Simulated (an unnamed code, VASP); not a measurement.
# Cross-check of SnCl2 between VASP and the unnamed code, part 2 of 2

Wanted: the spread between two codes on one cell, functional and k mesh. Of the first pair: The structure shown is the end of the unnamed-code relaxation below.

VASP 6.6.1 and the unnamed code.

So far. Step 3 (VASP: single point, LDA, relaxed cell, pair 1): The run ends at a pressure of 0.00 GPa, with forces up to 0.012 eV/Å.

**5. The unnamed code: relaxation, LDA**

Level of this step: the unnamed code beside VASP: Kohn-Sham DFT, plane waves, LDA (unnamed code).

The two programs are compared at the cell with which this relaxation starts, whose forces are those of its first step.

The structure compared here is the start of the unnamed-code relaxation; VASP solves that cell, so the two are compared at the walk's first step.

Contents of input.yaml:

```yaml
crystal:
  lattice:
    - [4.05, 0.0, 0.0]
    - [-2.025, 3.5074, 0.0]
    - [0.0, 0.0, 20.0]
  atoms:
    - { symbol: Sn, position: [0.0, 0.0, 0.5] }
    - { symbol: Cl, position: [0.333333, 0.666667, 0.5675] }
    - { symbol: Cl, position: [0.666667, 0.333333, 0.4325] }
  periodic: [true, true, false]
kpoints:
  mp_grid: { grid: [6, 6, 1] }
hamiltonian:
  xc: lda
scf:
  occupations: { method: gaussian, width: 0.1 }
output:
  forces: true
  stress: true
  eigenvalues: true
relax:
  adjacent_minimum: "off"
  f_tol: 0.05
  max_steps: 80
  cell: { stress_2d_tol: 0.02 }
```

Launch:

```
$ dft run input.yaml --threads 8 --pin off --max-ram 14336MiB --backend cpu --events-out ev --progress --plain --runs-dir out
```

Numbers of over 12 decimals in the logs are rounded to 6 here.

Log:

```text
[...]
--- Band table (eV; the first three rows and the last of 7) ---
[...]
--- Relaxed structure (6 steps of the walk, 6 accepted, 1 SCFs on fresh bases) ---
[...]
cell:  # Å, volume = 432.5706 Å³
    - [4.135917, 0, 0]
    - [-2.067958, 3.581809, 0]
    - [0, 0, 29.200000]
  atoms:
    - { symbol: Sn, position: [0, 0, 0.342466] }
    - { symbol: Cl, position: [0.333333, 0.666667, 0.393410] }
    - { symbol: Cl, position: [0.666667, 0.333333, 0.291521] }
[key lines of the parts left out:]
SCF converged after 6 iterations
Free energy (F): -7970.270807 eV
Fermi energy:    -5.659115 eV
P = ½ c Tr σ = 0.0042 N/m
```

The job ended after 3.2 s (8 threads of Intel Xeon 6975P-C (Granite Rapids), shared host; peak memory 0.76 GiB).

**6. VASP: single point, LDA, start cell, pair 2**

The same cell, functional (in two slightly different forms), mesh and smearing now go to VASP, with its own data sets.

Contents of INCAR:

```
SYSTEM = SnCl2
PREC = Accurate
ENCUT = 400
EDIFF = 1E-06
NELM = 120
ISMEAR = 0
SIGMA = 0.1
LREAL = .FALSE.
ALGO = Normal
GGA = PW92
NBANDS = 20
LORBIT = 11
LWAVE = .FALSE.
LCHARG = .FALSE.
ISIF = 2
LDIPOL = .TRUE.
IDIPOL = 3
DIPOL = 0.5 0.5 0.342
LVHAR = .TRUE.
LASPH = .TRUE.
GGA_COMPAT = .FALSE.
EFERMI = MIDGAP
NELMDL = -8
KPAR = 2
```

Contents of POSCAR:

```
SnCl2
1.0
    4.0499980000      0.0000000000      0.0000000000
   -2.0249990000      3.5074010000      0.0000000000
    0.0000000000      0.0000000000     29.2000000000
Sn Cl
1 2
Direct
    0.0000000000      0.0000000000      0.3424657534
    0.3333333333      0.6666666667      0.3886986301
    0.6666666667      0.3333333333      0.2962328767
```

Contents of KPOINTS:

```
Automatic mesh
0
Gamma
6 6 1
0 0 0
```

PAW data sets: Sn_d and Cl (LDA family, release 64).

Launch:

```
$ mpirun -np 2 vasp_std
```

Log:

```text
[banner, memory and clock lines left out]
running    2 mpi-ranks, on    1 nodes
[...]
[... a notice as in an earlier step ...]

 LDA part: xc-table for (Slater(with rela. corr.)+PW92), standard interpolation
 POSCAR, INCAR and KPOINTS ok, starting setup
[...]
entering main loop
       N       E                     dE             d eps       ncg     rms          rms(c)
DAV:   1     0.208008876824E+03    0.20801E+03   -0.99587E+03   336   0.860E+02
DAV:   2     0.199062928361E+02   -0.18810E+03   -0.18309E+03   392   0.220E+02
DAV:   3    -0.105377736987E+02   -0.30444E+02   -0.30130E+02   340   0.976E+01
DAV:   4    -0.117774748227E+02   -0.12397E+01   -0.12371E+01   372   0.255E+01
[...]
DAV:  20    -0.114410476008E+02   -0.14093E-05   -0.20754E-08   244   0.735E-04    0.173E-04
DAV:  21    -0.114410493575E+02   -0.17567E-05   -0.61914E-08   256   0.701E-04    0.156E-04
DAV:  22    -0.114410496137E+02   -0.25622E-06   -0.39232E-09   220   0.258E-04
   1 F= -.11441050E+02 E0= -.11441050E+02  d E =-.735178E-29
```

Parts of OUTCAR (step 6):

```text
  Total        3.3051863      3.3051860      2.4516498     -0.0000000     -0.0000000      0.0000000
  in kB       12.7668409     12.7668398      9.4699119     -0.0000000     -0.0000000      0.0000000
  external PRESSURE =      11.6678642 kB  Pullay stress =       0.0000000 kB

 POSITION                                       TOTAL-FORCE (eV/Angst)
 -----------------------------------------------------------------------------------
      0.00000      0.00000     10.00000        -0.000000      0.000000      0.000000
     -0.00000      2.33827     11.35000         0.000000      0.000000      0.923271
      2.02500      1.16913      8.65000        -0.000000      0.000000     -0.923271
 -----------------------------------------------------------------------------------
    total drift:                               -0.000000      0.000000      0.000017

  FREE ENERGIE OF THE ION-ELECTRON SYSTEM (eV)
  ---------------------------------------------------
  free  energy   TOTEN  =       -11.4410496137 eV

  energy  without entropy=      -11.4410496137  energy(sigma->0) =      -11.44104961

[... 3 further parts left out ...]
[key lines of the parts left out:]
E-fermi :  -3.3578
```

The run ends at a pressure of 1.17 GPa, with forces up to 0.92 eV/Å.

**7. Comparison**

What differs besides the data sets and the points named for the pairs above, as far as they apply: the unnamed code takes its cutoff from its data sets, VASP runs at 400 eV. Total energies have different zeros and are not compared.

Forces (eV/Å; atoms numbered as in POSCAR):

| atom | unnamed code x, y, z | VASP x, y, z |
| --- | --- | --- |
| Sn1 | 0.000, 0.000, 0.000 | 0.000, 0.000, 0.000 |
| Cl2 | 0.000, 0.000, 0.910 | 0.000, 0.000, 0.923 |
| Cl3 | 0.000, 0.000, -0.910 | 0.000, 0.000, -0.923 |

The forces differ by 6.2 meV/Å r.m.s., which is 1.4 % of the r.m.s. force of 0.435 eV/Å (both taken over all components). Where the cell holds vacuum, a pressure given here is an average over it and none of the material.

**8. The unnamed code: relaxation, LDA**

This run makes the geometry at which the two programs are then compared.

The structure compared here is the end of the unnamed-code relaxation.

This is the run of step 5 again, met here at its other cell.

**9. VASP: single point, LDA, relaxed cell, pair 3**

The same cell, functional (in two slightly different forms), mesh and smearing now go to VASP, with its own data sets.

INCAR is that of step 6.

Contents of POSCAR:

```
SnCl2
1.0
    4.1359165280      0.0000000000      0.0000000000
   -2.0679582640      3.5818087812      0.0000000000
    0.0000000000      0.0000000000     29.2000000000
Sn Cl
1 2
Direct
    0.0000000000      0.0000000000      0.3424657534
    0.3333333333      0.6666666667      0.3934100814
    0.6666666667      0.3333333333      0.2915214255
```

KPOINTS is that of step 6.

Launch:

```
$ mpirun -np 2 vasp_std
```

Log:

```text
[... set-up lines as in an earlier step ...]
 entering main loop
       N       E                     dE             d eps       ncg     rms          rms(c)
DAV:   1     0.202976037723E+03    0.20298E+03   -0.97850E+03   336   0.838E+02
DAV:   2     0.233787584603E+02   -0.17960E+03   -0.17581E+03   364   0.214E+02
DAV:   3    -0.107527572849E+02   -0.34132E+02   -0.33766E+02   356   0.993E+01
DAV:   4    -0.120594134299E+02   -0.13067E+01   -0.13032E+01   328   0.254E+01
[...]
DAV:  20    -0.116322992220E+02   -0.41031E-05   -0.35967E-07   296   0.261E-03    0.170E-03
DAV:  21    -0.116323011766E+02   -0.19546E-05   -0.15062E-07   248   0.162E-03    0.560E-04
DAV:  22    -0.116323017373E+02   -0.56071E-06   -0.45208E-08   216   0.111E-03
   1 F= -.11632302E+02 E0= -.11632302E+02  d E =-.230334E-49
```

From OUTCAR (step 9):

```text
  Total        0.0055274      0.0055274     -0.0076873     -0.0000000      0.0000000      0.0000000
  in kB        0.0204727      0.0204727     -0.0284727     -0.0000000      0.0000000      0.0000000
  external PRESSURE =       0.0041576 kB  Pullay stress =       0.0000000 kB

 POSITION                                       TOTAL-FORCE (eV/Angst)
 -----------------------------------------------------------------------------------
      0.00000      0.00000     10.00000         0.000000      0.000000      0.000000
     -0.00000      2.38787     11.48757         0.000000      0.000000      0.011803
      2.06796      1.19394      8.51243        -0.000000      0.000000     -0.011803
 -----------------------------------------------------------------------------------
    total drift:                                0.000000      0.000000     -0.000049

  FREE ENERGIE OF THE ION-ELECTRON SYSTEM (eV)
  ---------------------------------------------------
  free  energy   TOTEN  =       -11.6323017373 eV

  energy  without entropy=      -11.6323017373  energy(sigma->0) =      -11.63230174

[... 2 parts as in an earlier step ...]

[... 1 further part left out ...]
[key lines of the parts left out:]
E-fermi :  -3.8859
```

The run ends at a pressure of 0.00 GPa, with forces up to 0.012 eV/Å.

**10. Side by side**

The two programs side by side:

| quantity | unnamed code | VASP | difference |
| --- | --- | --- | --- |
| gap on the k mesh (eV) | 2.098 | 2.087 | +0.010 |

The largest component of a force difference here is 10 meV/Å. A gap on the mesh is an upper bound, since the band edges may lie between its points. Where the cell holds vacuum, a pressure given here is an average over it and none of the material.

**11. Results**

- difference in gap on the k mesh (single point, LDA, relaxed cell, pair 1): 0.010 eV
- r.m.s. force difference (single point, LDA, start cell, pair 2): 1.4 % of the r.m.s. force
- difference in gap on the k mesh (single point, LDA, relaxed cell, pair 3): 0.010 eV

What this shows: The r.m.s. force difference is 1.4 % of the r.m.s. force (single point, LDA, start cell, pair 2), within the 3 % picked in this series as the mark of a large difference. Pairs 1 and 3 hold one cell, so they aren't independent. 1 further pair of this series is not shown here. Such differences can come from data sets, numerical settings and the points named under the comparisons, not from the functional's error against experiment.

[Lines on the potential files, build, host, timing and source positions are cut from VASP's logs without a mark.]

[Logs are printed without paths, hosts, clocks, repeated set-up lines and the standing remarks that a program may print on its own settings, such as how far it seeks lower states.]

[Hosts, paths, dates, database ids (printed as entryN), source tags and the programs' standing remarks are cut or masked in the printed files.]

[VASP runs that did not converge can be left out without a line of their own.]
